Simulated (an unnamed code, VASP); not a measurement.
**Two plane-wave programs on Ir2PdBr2**

```
Br Ir Pd
1.0
     0.00000    3.97186    0.00000
     3.97186    0.00000    0.00000
     1.98593    1.98593   -6.32719
Br Ir Pd
2 2 1
Direct
  0.35230 0.35230 0.29540
  0.64770 0.64770 0.70460
  0.75000 0.25000 0.50000
  0.25000 0.75000 0.50000
  0.00000 0.00000 0.00000
```

The cell was built by a generator and needn't be a form met in nature.

Alike in both runs: task single point; functional PBE; k mesh 5 × 5 × 5; no spin polarisation.

|  | VASP | unnamed code |
| --- | --- | --- |
| version | VASP 6.6.1 | unnamed code |
| potentials or method | VASP PAW PBE potentials, release 64 (Br, Ir, Pd) | PAW plane waves |
| plane-wave cutoff (eV) | 520 | 420 |
| occupations | methfessel-paxton of order 1, width 0.0372 eV | cold, width 0.0372 eV |
| valence electrons in the cell | 42 | 66 |

```tsv
	VASP	unnamed code	unnamed code less VASP
gap on the k mesh at the Fermi level (eV)	none	none	-
pressure (GPa)	19.8	19.2	-0.61
largest component of the traceless stress (GPa)	0.42	0.35	-0.067
rms of the force components (eV/Å)	2.195	2.137	-0.0576
```

Atom by atom the forces differ by 0.058 eV/Å (rms over components). A gap of «none» marks a metal or a gap that the smearing closes. The two sets of potentials don't hold the same shells in valence.

Caveats: so large a pressure means that the cell lies far from this level's equilibrium, or that cutoff or potentials fall short (VASP); forces of over 1 eV/Å show positions far from the minimum, so gaps and moduli don't describe the material at rest. Spin-orbit coupling is left out, which matters for the levels of Ir.

Run times:

- unnamed code: 3 s of wall time on 1 thread of an Intel Xeon Platinum 8488C (Sapphire Rapids), started by `dft run input.yaml --threads 1 --pin off --max-ram 2560MiB --backend cpu --events-out ev --progress --plain --runs-dir out`.

Each run was timed once on a host shared with other jobs, which can slow it. A time includes anything else that the run computed. The unnamed code was a development build. These times show the scale of the cost.
